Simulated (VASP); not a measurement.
VASP runs on BaSnO₃ (space group Pm-3m) share one base input (PBE GGA, plane waves, VASP's PBE PAW potentials (set 64)) and change the settings named in each case.

### POSCAR
```
BaSnO3
1
    4.1434700000     0.0000000000     0.0000000000
    0.0000000000     4.1434700000     0.0000000000
    0.0000000000     0.0000000000     4.1434700000
Ba Sn O
1 1 3
Direct
  0.5000000000   0.5000000000   0.5000000000
  0.0000000000   0.0000000000   0.0000000000
  0.0000000000   0.5000000000   0.0000000000
  0.5000000000   0.0000000000   0.0000000000
  0.0000000000   0.0000000000   0.5000000000
```

**KPOINTS**
```
Automatic mesh
0
Gamma
6 6 6
0.5 0.5 0.5
```

### INCAR
```
ALGO = Normal   # blocked Davidson
ISMEAR = -1   # Fermi-Dirac
ISIF = 2   # forces and stress, cell fixed
NELM = 100   # most electronic steps
SIGMA = 0.05
EDIFF = 1E-6
GGA = PE   # PBE
SYSTEM = BaSnO3
LMAXMIX = 4   # l cut-off of mixed one-centre charges
PREC = Accurate
LREAL = F
LWAVE = F
ENCUT = 400   # plane-wave cut-off (eV)
LASPH = T   # aspherical one-centre terms
LCHARG = F
```

POTCAR, in this order: Ba_sv Sn_d O (PBE.64 set). Program: vasp_std.

```tsv
change	E(σ→0) (eV/atom)	pressure (GPa)	gap on the mesh (eV)
base run	-6.2902	0.48	1.61
GGA removed, POTCAR Ba_sv Sn_d O (LDA.64 set)	-7.0969	-9.14	1.50
GGA = PS	-6.6787	-5.24	1.53
GGA = RP	-5.8893	4.51	1.67
GGA = RE	-5.9413	3.42	1.66
GGA removed, LMIXTAU = .TRUE., METAGGA = R2SCAN	-16.2796	-3.89	2.28
GGA = 91	-6.3533	0.04	1.63
AEXX = 0.25, HFSCREEN = 0.2, ISYM = 3, LHFCALC = .TRUE., PRECFOCK = Fast	-7.7637	-4.98	3.22
AEXX = 0.25, HFRCUT = -1, ISYM = 3, LHFCALC = .TRUE., PRECFOCK = Fast	-8.1863	-5.05	3.92
ENCUT = 160	-6.0202	-260.73	0.71
ENCUT = 200	-6.5629	-133.70	1.37
ENCUT = 240	-6.5160	-74.33	1.58
ENCUT = 280	-6.3378	-39.88	1.53
```
 Energies of different potentials or functionals have different zeros. The half-shifted mesh misses Γ, where the steep conduction band has its minimum, so the gaps on the mesh are well above each functional's true gap. The pressures include the Pulay stress of the finite cut-off, which dominates the rows at low ENCUT and isn't shown to have vanished at 400 eV.  Unless said otherwise, spin-orbit coupling is left out, though it shifts the bands of the heavy elements here.

Left out are runs that ran out of time, are held back, or changed the cell or the kind of run, fixed moments of cells without a moment, rows past the twelfth, gaps on odd meshes, pressures of charged cells and columns that move by less than the noise.

The structure comes from a computed database's BaSnO3 entry; how it stands against other phases isn't given here. The cell was not relaxed at this level.
